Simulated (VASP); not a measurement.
Here is the system:

```xyz
6
Lattice="4.4019 0.0000 0.0000 -2.2010 3.8122 0.0000 0.0000 0.0000 10.8839" Properties=species:S:1:pos:R:3 pbc="T T T"
Sn     0.0000     2.5414     8.9862
Sn     2.2010     1.2707     1.8977
Ge     0.0000     0.0000     5.4420
Te     0.0000     2.5414     3.7946
Te     2.2010     1.2707     7.0893
Te     0.0000     0.0000     0.0000
```

Computed with r2SCAN meta-GGA, VASP's PBE PAW potentials (set 64) (plane waves; VASP). Settings: 400 eV cut-off, 7×7×3 Γ-centred mesh, tetrahedra with Blöchl corrections, potentials Sn_d Ge_d Te.

Unless said otherwise, spin-orbit coupling is left out, though it shifts the bands of the heavy elements here.

Problem. Tabulate the total density of states (states/eV per cell) against energy (eV; zero at the valence-band maximum or, without a gap, the Fermi level).

Solution. 
(E (eV), DOS (states/eV)): (-9.91, 0.00); (-9.61, 0.00); (-9.20, 0.42); (-8.90, 2.17); (-8.49, 1.41); (-8.18, 0.25); (-7.88, 3.80); (-7.47, 3.14); (-7.17, 1.99); (-6.76, 0.51); (-6.45, 0.42); (-6.05, 0.34); (-5.74, 0.38); (-5.44, 1.55); (-5.03, 1.20); (-4.73, 2.15); (-4.32, 4.07); (-4.01, 4.51); (-3.71, 4.05); (-3.30, 5.69); (-3.00, 5.06); (-2.59, 3.46); (-2.28, 3.77); (-1.98, 3.90); (-1.57, 3.55); (-1.27, 4.13); (-0.86, 2.83); (-0.56, 0.73); (-0.25, 0.06); (0.16, 0.00); (0.46, 1.63); (0.87, 6.35); (1.17, 4.04); (1.58, 3.29); (1.88, 2.24); (2.19, 2.30); (2.60, 4.45); (2.90, 4.31); (3.31, 3.20); (3.61, 0.82)
Within 2 eV below the valence-band maximum the largest weight inside VASP's projection spheres is Te p, then Sn s.

The structure comes from a computed database's Sn2GeTe3 entry (P-3m1); how it stands against other phases isn't given here. It was relaxed first.
